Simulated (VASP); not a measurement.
VASP ran on this input.

**POSCAR**
```
Pt3Ti
1
    3.9200000000     0.0000000000     0.0000000000
    0.0000000000     3.9200000000     0.0000000000
    0.0000000000     0.0000000000     3.9200000000
Ti Pt
1 3
Direct
  0.0000000000   0.0000000000   0.0000000000
  0.0000000000   0.5000000000   0.5000000000
  0.5000000000   0.0000000000   0.5000000000
  0.5000000000   0.5000000000   0.0000000000
```

### KPOINTS
```
Automatic mesh
0
Gamma
6 6 6
0 0 0
```

INCAR:
```
SYSTEM = Pt3Ti
PREC = Accurate
ENCUT = 400
EDIFF = 1E-6
NELM = 100
ALGO = Normal
LREAL = .FALSE.
LASPH = .TRUE.
ISMEAR = 1
SIGMA = 0.8
GGA = PE
LMAXMIX = 6
LWAVE = .FALSE.
LCHARG = .FALSE.
ISIF = 2
```

POTCAR, in this order: Ti_sv Pt (PBE.64 set). Program: vasp_std.

Output

standard output:
```
...
DAV:   5    -0.325905217449E+02   -0.17135E-01   -0.17683E-01  1377   0.280E+00    0.217E+01
DAV:   6    -0.312541482634E+02    0.13364E+01   -0.24556E+01  1426   0.338E+01    0.153E+01
DAV:   7    -0.302746007455E+02    0.97955E+00   -0.29566E+01  1403   0.343E+01    0.104E+01
DAV:   8    -0.295181467533E+02    0.75645E+00   -0.17878E+00  1385   0.102E+01    0.420E+00
DAV:   9    -0.294652993149E+02    0.52847E-01   -0.13073E+00  1469   0.630E+00    0.232E+00
DAV:  10    -0.294140658874E+02    0.51233E-01   -0.30540E-01  1410   0.388E+00    0.233E-01
DAV:  11    -0.294169563169E+02   -0.28904E-02   -0.18071E-02  1399   0.962E-01    0.521E-01
DAV:  12    -0.294143334167E+02    0.26229E-02   -0.11168E-02  1431   0.669E-01    0.208E-02
DAV:  13    -0.294143309988E+02    0.24179E-05    0.43345E-05  1145   0.886E-02    0.126E-02
DAV:  14    -0.294139072178E+02    0.42378E-03    0.29563E-03  1455   0.287E-02    0.978E-03
DAV:  15    -0.294135297072E+02    0.37751E-03    0.32163E-03   817   0.249E-03    0.129E-02
DAV:  16    -0.294134928213E+02    0.36886E-04    0.35124E-04   955   0.123E-02    0.545E-03
DAV:  17    -0.294134864971E+02    0.63242E-05    0.62173E-05   670   0.570E-03    0.147E-03
DAV:  18    -0.294134830971E+02    0.33999E-05    0.34401E-05   520   0.184E-03    0.812E-04
DAV:  19    -0.294134799175E+02    0.31797E-05    0.31909E-05   521   0.156E-03    0.998E-04
DAV:  20    -0.294134765748E+02    0.33427E-05    0.33382E-05   516   0.936E-04    0.788E-04
DAV:  21    -0.294134719981E+02    0.45767E-05    0.45324E-05   516   0.723E-04    0.290E-04
DAV:  22    -0.294134655134E+02    0.64847E-05    0.64696E-05   536  -0.474E-05    0.330E-04
DAV:  23    -0.294134563015E+02    0.92119E-05    0.91782E-05   512  -0.180E-04    0.321E-04
DAV:  24    -0.294134432070E+02    0.13094E-04    0.13029E-04   512  -0.221E-04    0.550E-04
DAV:  25    -0.294134251630E+02    0.18044E-04    0.17921E-04   512  -0.341E-04    0.605E-04
DAV:  26    -0.294134006082E+02    0.24555E-04    0.24332E-04   512  -0.542E-04    0.117E-03
DAV:  27    -0.294133689347E+02    0.31674E-04    0.31317E-04   512  -0.490E-04    0.131E-03
DAV:  28    -0.294133292290E+02    0.39706E-04    0.39180E-04   508  -0.674E-04    0.211E-03
DAV:  29    -0.294132831166E+02    0.46112E-04    0.45456E-04   506  -0.704E-04    0.250E-03
DAV:  30    -0.294132319098E+02    0.51207E-04    0.50458E-04   506  -0.786E-04    0.343E-03
DAV:  31    -0.294131798463E+02    0.52064E-04    0.51357E-04   506  -0.787E-04    0.394E-03
DAV:  32    -0.294131295818E+02    0.50265E-04    0.49662E-04   506  -0.802E-04    0.479E-03
DAV:  33    -0.294130847555E+02    0.44826E-04    0.44387E-04   503  -0.774E-04    0.524E-03
DAV:  34    -0.294130465099E+02    0.38246E-04    0.37949E-04   503  -0.712E-04    0.585E-03
DAV:  35    -0.294130156828E+02    0.30827E-04    0.30646E-04   503  -0.669E-04    0.617E-03
DAV:  36    -0.294129915703E+02    0.24113E-04    0.24006E-04   503  -0.577E-04    0.654E-03
DAV:  37    -0.294129733488E+02    0.18221E-04    0.18162E-04   503  -0.529E-04    0.672E-03
DAV:  38    -0.294129598196E+02    0.13529E-04    0.13498E-04   503  -0.439E-04    0.692E-03
DAV:  39    -0.294129499567E+02    0.98629E-05    0.98425E-05   503  -0.396E-04    0.702E-03
DAV:  40    -0.294129428387E+02    0.71181E-05    0.71085E-05   503  -0.322E-04    0.712E-03
DAV:  41    -0.294129377475E+02    0.50911E-05    0.50841E-05   503  -0.276E-04    0.716E-03
DAV:  42    -0.294129341236E+02    0.36240E-05    0.36183E-05   503  -0.204E-04    0.719E-03
DAV:  43    -0.294129315587E+02    0.25648E-05    0.25627E-05   503  -0.199E-04    0.721E-03
DAV:  44    -0.294129297479E+02    0.18109E-05    0.18107E-05   503  -0.167E-04    0.724E-03
DAV:  45    -0.294129284745E+02    0.12734E-05    0.12763E-05   503  -0.565E-05    0.729E-03
DAV:  46    -0.294129275906E+02    0.88390E-06    0.89845E-06   503   0.144E-04

 -----------------------------------------------------------------------------
|                                                                             |
|               ----> ADVICE to this user running VASP <----                  |
|                                                                             |
|     Your highest band is occupied at some k-points! Unless you are          |
|     performing a calculation for an insulator or semiconductor, without     |
|     unoccupied bands, you have included TOO FEW BANDS!! Please increase     |
|     the parameter NBANDS in file INCAR to ensure that the highest band      |
|     is unoccupied at all k-points. It is always recommended to include      |
|     a few unoccupied bands to accelerate the convergence of                 |
|     molecular-dynamics runs (even for insulators or semiconductors),        |
|     since the presence of unoccupied bands improves wavefunction            |
|     prediction and helps to suppress 'band-crossings'.                      |
|                                                                             |
 -----------------------------------------------------------------------------

   1 F= -.29412928E+02 E0= -.29465426E+02  d E =0.157494E+00
```

**OUTCAR**
```
------------------------ aborting loop because EDIFF is reached ----------------------------------------
  FORCE on cell =-STRESS in cart. coord.  units (eV):
  Direction    XX          YY          ZZ          XY          YZ          ZX
  --------------------------------------------------------------------------------------
  Total        1.5817033      1.5817033      1.5817033     -0.0000000      0.0000000     -0.0000000
  in kB       42.0704727     42.0704727     42.0704727     -0.0000000      0.0000000     -0.0000000
  external PRESSURE =      42.0704727 kB  Pullay stress =       0.0000000 kB
  volume of cell :       60.24
      direct lattice vectors                 reciprocal lattice vectors
     3.920000000  0.000000000  0.000000000     0.255102041  0.000000000  0.000000000
     0.000000000  3.920000000  0.000000000     0.000000000  0.255102041  0.000000000
     0.000000000  0.000000000  3.920000000     0.000000000  0.000000000  0.255102041
 POSITION                                       TOTAL-FORCE (eV/Angst)
 -----------------------------------------------------------------------------------
      0.00000      0.00000      0.00000         0.000000      0.000000      0.000000
      0.00000      1.96000      1.96000         0.000000      0.000000      0.000000
      1.96000      0.00000      1.96000         0.000000      0.000000      0.000000
      1.96000      1.96000      0.00000         0.000000      0.000000      0.000000
 -----------------------------------------------------------------------------------
    total drift:                                0.000000      0.000000      0.000000
  FREE ENERGIE OF THE ION-ELECTRON SYSTEM (eV)
  ---------------------------------------------------
  free  energy   TOTEN  =       -29.4129275906 eV

  energy  without entropy=      -29.5704219764  energy(sigma->0) =      -29.46542572
```
(Selected blocks of OUTCAR.)

### Question
Read the log: what went wrong, and how is it fixed?

### Answer
The cause: SIGMA is far too large. The run ends without an error. Against the sound run, the energy per atom (σ→0) rises by 0.014 eV/atom; the pressure drops by 0.56 GPa. To mend it, set SIGMA = 0.1.

The mended run (PBE GGA, plane waves, VASP's PBE PAW potentials (set 64)) converges, and its OSZICAR ends with
```
   1 F= -.29520548E+02 E0= -.29520989E+02  d E =0.132220E-02
```

The compound is Pt3Ti in the L1_2 structure. The cell was not relaxed at this level. The warning that the highest band is occupied also comes from the wide smearing: with SIGMA = 0.1 and the same 25 bands, VASP doesn't give it.
